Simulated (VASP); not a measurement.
Level of theory: modified Becke-Johnson potential (mBJ), VASP's PBE PAW potentials (set 64) (plane waves; VASP).

A VASP calculation is set up with these files.

### INCAR
```
# general
SYSTEM  = Ge14Si2
PREC    = Accurate
ENCUT   = 400
LREAL   = Auto   # projection in real space or not
LASPH   = .TRUE.   # aspherical one-centre terms

# electronic loop
EDIFF   = 1E-6   # SCF stop (eV)
NELM    = 200   # most electronic steps
ALGO    = Normal   # blocked Davidson
LMAXMIX = 4   # l cut-off of mixed one-centre charges
LMIXTAU = .TRUE.

# smearing
ISMEAR  = 0
SIGMA   = 0.05   # width (eV)

# functional
METAGGA = MBJ

# ions
ISIF    = 0

# output
LWAVE   = .FALSE.
LCHARG  = .FALSE.
```

**KPOINTS**
```
Automatic
0
Gamma
 4 4 4
0 0 0
```

File POSCAR:
```
Ge14Si2
1
    0.0000000000     5.7080974916     5.7080974916
    5.7080974916     0.0000000000     5.7080974916
    5.7075451924     5.7075451924     0.0005522992
Ge Si
14 2
Direct
  0.9947014042   0.0018262342   0.0016461273
  0.1231737658   0.1302985958   0.1233538727
  0.9998959737   0.0001609569   0.5000470957
  0.1248390431   0.1251040263   0.6249529043
  0.1231737658   0.6231737658   0.1233538727
  0.9998959737   0.4998959737   0.5000470957
  0.1232598162   0.6232598162   0.6302205515
  0.5018262342   0.0018262342   0.0016461273
  0.5017401838   0.0017401838   0.4947794485
  0.6251040263   0.1251040263   0.6249529043
  0.5018262342   0.4947014042   0.0016461273
  0.6302985958   0.6231737658   0.1233538727
  0.5001609569   0.4998959737   0.5000470957
  0.6251040263   0.6248390431   0.6249529043
  0.9999585118   0.4999585118   0.0001244648
  0.6250414882   0.1250414882   0.1248755352
```

POTCAR, in this order: Ge_d Si (PBE.64 set). Program: vasp_std. Read from the step before: WAVECAR.

Output

**OSZICAR**
```
       N       E                     dE             d eps       ncg     rms          rms(c)
DAV:   1     0.157703146502E+04    0.15770E+04   -0.24453E+01  3822   0.268E+01    0.518E+00
DAV:   2     0.157660426285E+04   -0.42720E+00   -0.10334E+01  3180   0.106E+01    0.408E+00
DAV:   3     0.157924211268E+04    0.26378E+01   -0.68501E-01  3412   0.481E+00    0.282E+00
DAV:   4     0.158467388818E+04    0.54318E+01   -0.11736E+00  3394   0.927E+00    0.646E-01
DAV:   5     0.158482718377E+04    0.15330E+00   -0.55545E-01  3260   0.655E+00    0.425E-01
DAV:   6     0.158517238786E+04    0.34520E+00   -0.15526E-01  4236   0.202E+00    0.250E-01
DAV:   7     0.158541962832E+04    0.24724E+00   -0.29235E-02  3290   0.136E+00    0.159E-01
DAV:   8     0.158561134788E+04    0.19172E+00   -0.47697E-03  3552   0.679E-01    0.899E-02
DAV:   9     0.158570431558E+04    0.92968E-01   -0.19328E-03  3838   0.351E-01    0.442E-02
DAV:  10     0.158570002640E+04   -0.42892E-02   -0.13893E-03  3542   0.120E-01    0.190E-02
DAV:  11     0.158571431296E+04    0.14287E-01   -0.42807E-04  3478   0.126E-01    0.116E-02
DAV:  12     0.158572719492E+04    0.12882E-01   -0.61710E-05  3624   0.454E-02    0.702E-03
DAV:  13     0.158574009441E+04    0.12899E-01   -0.28670E-05  3366   0.350E-02    0.333E-03
DAV:  14     0.158574549308E+04    0.53987E-02   -0.78563E-06  2600   0.289E-02    0.132E-03
DAV:  15     0.158574542062E+04   -0.72459E-04   -0.21185E-06  2560   0.977E-03    0.115E-03
DAV:  16     0.158574590444E+04    0.48382E-03   -0.31760E-07  1834   0.867E-03    0.773E-04
DAV:  17     0.158574666912E+04    0.76468E-03   -0.21840E-07  1820   0.648E-03    0.365E-04
DAV:  18     0.158574650142E+04   -0.16769E-03   -0.16153E-07  1796   0.313E-03    0.260E-04
DAV:  19     0.158574644630E+04   -0.55126E-04   -0.14972E-07  1796   0.314E-03    0.180E-04
DAV:  20     0.158574647793E+04    0.31636E-04   -0.28661E-08  1772   0.177E-03    0.114E-04
DAV:  21     0.158574658958E+04    0.11165E-03   -0.29427E-08  1772   0.874E-04    0.106E-04
DAV:  22     0.158574659146E+04    0.18776E-05   -0.51681E-09  1772   0.745E-04    0.726E-05
DAV:  23     0.158574651727E+04   -0.74191E-04   -0.32311E-09  1772   0.398E-04    0.317E-05
DAV:  24     0.158574649241E+04   -0.24856E-04   -0.13322E-09  1756   0.311E-04    0.159E-05
DAV:  25     0.158574650101E+04    0.86002E-05   -0.54049E-10  1748   0.300E-04    0.160E-05
DAV:  26     0.158574649677E+04   -0.42375E-05   -0.47799E-10  1724   0.141E-04    0.955E-06
DAV:  27     0.158574649332E+04   -0.34486E-05   -0.28493E-10  1724   0.169E-04    0.121E-05
DAV:  28     0.158574649280E+04   -0.52474E-06   -0.50890E-11  1700   0.113E-04
   1 F= 0.15857465E+04 E0= 0.15857465E+04  d E =-.264250E-13
```

### OUTCAR
```
------------------------ aborting loop because EDIFF is reached ----------------------------------------
  volume of cell :      371.91
      direct lattice vectors                 reciprocal lattice vectors
     0.000000000  5.708097492  5.708097492    -0.087599098  0.087590622  0.087599098
     5.708097492  0.000000000  5.708097492     0.087590622 -0.087599098  0.087599098
     5.707545192  5.707545192  0.000552299     0.087607575  0.087607575 -0.087607575
 POSITION                                       TOTAL-FORCE (eV/Angst)
 -----------------------------------------------------------------------------------
      0.01982      5.68725      5.68828         0.140612     -0.285370     -0.140612
      1.44780      1.40714      1.44691         0.285370     -0.140612      0.140612
      2.85496      8.56155      5.70870         0.166651     -0.013984      0.013984
      4.28105      4.27954      1.42704         0.013984     -0.166651     -0.013984
      4.26118      1.40714      4.26029        -0.140612     -0.140612     -0.285370
      5.70750      8.56155      8.56123        -0.013984     -0.013984     -0.166651
      7.15464      4.30059      4.26155         0.136247      0.136247     -0.136247
      0.01982      2.87387      2.87490         0.140612      0.140612      0.285370
      2.83391      5.68796      2.87419        -0.136247     -0.136247      0.136247
      4.28105      7.13510      4.28261         0.013984      0.013984      0.166651
      2.83320      2.87387      5.68828        -0.285370      0.140612     -0.140612
      4.26118      4.30185      7.15501        -0.140612      0.285370      0.140612
      5.70750      5.70901      5.70870        -0.013984      0.166651      0.013984
      7.13359      7.13510      7.13514        -0.166651      0.013984     -0.013984
      2.85452      5.70857      8.56167         0.015300      0.015300     -0.015300
      1.42648      4.28053      4.28162        -0.015300     -0.015300      0.015300
 -----------------------------------------------------------------------------------
    total drift:                               -0.000120     -0.000120     -0.000017
  FREE ENERGIE OF THE ION-ELECTRON SYSTEM (eV)
  ---------------------------------------------------
  free  energy   TOTEN  =      1585.7464928002 eV

  energy  without entropy=     1585.7464928002  energy(sigma->0) =     1585.74649280

     CMBJ =    1.0000

     CMBJA=   -0.0120

     CMBJB=    1.0230

     CMBJE=    0.5000

    CMBJ =    1.2032
```
(Selected blocks of OUTCAR.)

OUTCAR:
```
 val. band max:        4.6522238983   @ k =   0.0000   0.0000   0.0000

 cond. band min:       5.3143195050   @ k =   0.0000   0.0000   0.0000


 Fermi energy:         4.8976894166

 k-point     1 :       0.0000    0.0000    0.0000
  band No.  band energies     occupation
      1     -20.3679      2.00000
      2     -20.3636      2.00000
      3     -20.3635      2.00000
      4     -20.3579      2.00000
      5     -20.3579      2.00000
      6     -20.3521      2.00000
      7     -20.3520      2.00000
      8     -20.3509      2.00000
      9     -20.3500      2.00000
     10     -20.3396      2.00000
     11     -20.3394      2.00000
     12     -20.3265      2.00000
     13     -20.3264      2.00000
     14     -20.3262      2.00000
     15     -20.3133      2.00000
     16     -20.2978      2.00000
     17     -20.2978      2.00000
     18     -20.2914      2.00000
     19     -20.2814      2.00000
     20     -20.2814      2.00000
     21     -20.2811      2.00000
     22     -20.2577      2.00000
     23     -20.2576      2.00000
     24     -20.2418      2.00000
     25     -20.2394      2.00000
     26     -20.2393      2.00000
     27     -20.2382      2.00000
     28     -20.2235      2.00000
     29     -20.2235      2.00000
     30     -20.2199      2.00000
     31     -20.2198      2.00000
     32     -20.2072      2.00000
     33     -20.2022      2.00000
     34     -20.1977      2.00000
     35     -20.1977      2.00000
     36     -20.1888      2.00000
     37     -20.1887      2.00000
     38     -20.1756      2.00000
     39     -20.1691      2.00000
     40     -20.1616      2.00000
     41     -20.1615      2.00000
     42     -20.1543      2.00000
     43     -20.1543      2.00000
     44     -20.1435      2.00000
     45     -20.1351      2.00000
     46     -20.1346      2.00000
     47     -20.1346      2.00000
     48     -20.1299      2.00000
     49     -20.1299      2.00000
     50     -20.1268      2.00000
     51     -20.1267      2.00000
...
```

mBJ is a potential without an energy functional, so only the levels count.

The cell is an ordered 2×2×2 supercell of the diamond structure's primitive cell, standing in for a Ge-rich alloy. It folds the primitive cell's L and X points onto Γ, so both band edges at Γ don't show that the gap is direct.

The cell's shape comes from a PBE relaxation.
